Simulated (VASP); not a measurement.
```
CELL_PARAMETERS angstrom
     -2.97730     2.98911     3.13405
      2.97730    -2.98911     3.13405
      2.97730     2.98911    -3.13405
ATOMIC_POSITIONS crystal
  Cs 0.00000 0.00000 0.00000
```

The base run (VASP): PBE GGA, plane waves, VASP's PBE PAW potentials (set 64). Settings: 400 eV cut-off, 8×8×8 Γ-centred mesh, first-order Methfessel-Paxton smearing of 0.10 eV, potentials Cs_sv.

One setting is varied; ΔE counts from the base run. The base run took about 20 core-seconds. Costs are core time on shared hosts, one run each; read them as rough ratios.

Pressures at a finite cut-off, here 400 eV, hold a Pulay part, which wasn't tested here.

| setting | cost over the base run | electronic steps | bands | ΔE (meV/atom) | pressure (GPa) |
|---|---|---|---|---|---|
| NBANDS = 5 | about 1/2 | 10 | 5 | 0.0 | 0.10 |
| NBANDS = 6 | within a factor of 2 | 10 | 6 | 0.0 | 0.10 |
| base run | reference | 10 | 8 | 0.0 | 0.10 |
| NBANDS = 12 | within a factor of 2 | 10 | 12 | 0.0 | 0.10 |
| NBANDS = 16 | within a factor of 2 | 10 | 16 | 0.0 | 0.10 |

 

Left out are runs that failed, have no time on record or changed the cell.

The compound is Cs in the bcc structure. The cell was not relaxed at this level, it is distorted from the ideal structure.
